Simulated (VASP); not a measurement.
A VASP calculation is set up with these files.

**KPOINTS**
```
Automatic mesh
0
Gamma
7 7 7
0 0 0
```

**POSCAR**
```
CoSi2
1
    0.0000000000     2.7336000000     2.7336000000
    2.7336000000     0.0000000000     2.7336000000
    2.7336000000     2.7336000000     0.0000000000
Co Si
1 2
Direct
  0.0000000000   0.0000000000   0.0000000000
  0.2500000000   0.2500000000   0.2500000000
  0.7500000000   0.7500000000   0.7500000000
```

### INCAR
```
SYSTEM = CoSi2
PREC = Accurate
ENCUT = 400
EDIFF = 1E-6
NELM = 100
ALGO = Normal
LREAL = .FALSE.
LASPH = .TRUE.
ISMEAR = 1
SIGMA = 0.1
GGA = PE
LMAXMIX = 4
LWAVE = .FALSE.
LCHARG = .FALSE.
ISIF = 2
LSORBIT = .TRUE.
MAGMOM = 0 0 0 0 0 0 0 0 0
GGA_COMPAT = .FALSE.
```

POTCAR, in this order: Co Si (PBE.64 set). Program: vasp_std.

What VASP printed:

standard output:
```
 POSCAR found type information on POSCAR CoSi
 POSCAR found :  2 types and       3 ions
 Reading from existing POTCAR

 -----------------------------------------------------------------------------
|                                                                             |
|     EEEEEEE  RRRRRR   RRRRRR   OOOOOOO  RRRRRR      ###     ###     ###     |
|     E        R     R  R     R  O     O  R     R     ###     ###     ###     |
|     E        R     R  R     R  O     O  R     R     ###     ###     ###     |
|     EEEEE    RRRRRR   RRRRRR   O     O  RRRRRR       #       #       #      |
|     E        R   R    R   R    O     O  R   R                               |
|     E        R    R   R    R   O     O  R    R      ###     ###     ###     |
|     EEEEEEE  R     R  R     R  OOOOOOO  R     R     ###     ###     ###     |
|                                                                             |
|     ERROR: Noncollinear calculations require that VASP is compiled          |
|     without the flag -DNGXhalf and-DNGZhalf.                                |
|     You probably tried to run a noncollinear calculation                    |
|     (LNONCOLLINEAR=T) with the executable vasp_std. Use vasp_ncl            |
|     instead!                                                                |
|                                                                             |
|       ---->  I REFUSE TO CONTINUE WITH THIS SICK JOB ... BYE!!! <----       |
|                                                                             |
 -----------------------------------------------------------------------------
```

### Question
Read the log: what went wrong, and how is it fixed?

### Answer
The cause: LSORBIT needs the non-collinear program vasp_ncl. VASP stops with an error: ERROR: Noncollinear calculations require that VASP is compiled without the flag -DNGXhalf and-DNGZhalf. You probably tried to run a noncollinear calculation (LNONCOLLINEAR=T) with the executable vasp_std. Use vasp_ncl instead! ----> I REFUSE TO CONTINUE WITH THIS SICK JOB ... BYE!!! <---- To mend it, run vasp_ncl.

The mended run (PBE GGA with spin-orbit coupling, plane waves, VASP's PBE PAW potentials (set 64)) converges, and its OSZICAR ends with
```
   1 F= -.19235519E+02 E0= -.19235404E+02  d E =-.344060E-03  mag=     0.0000     0.0000     0.0000
```

The compound is CoSi2 in the fluorite structure. The cell was not relaxed at this level. The run is non-collinear and started from zero moments, and it ended with none. No magnetic start was tried.
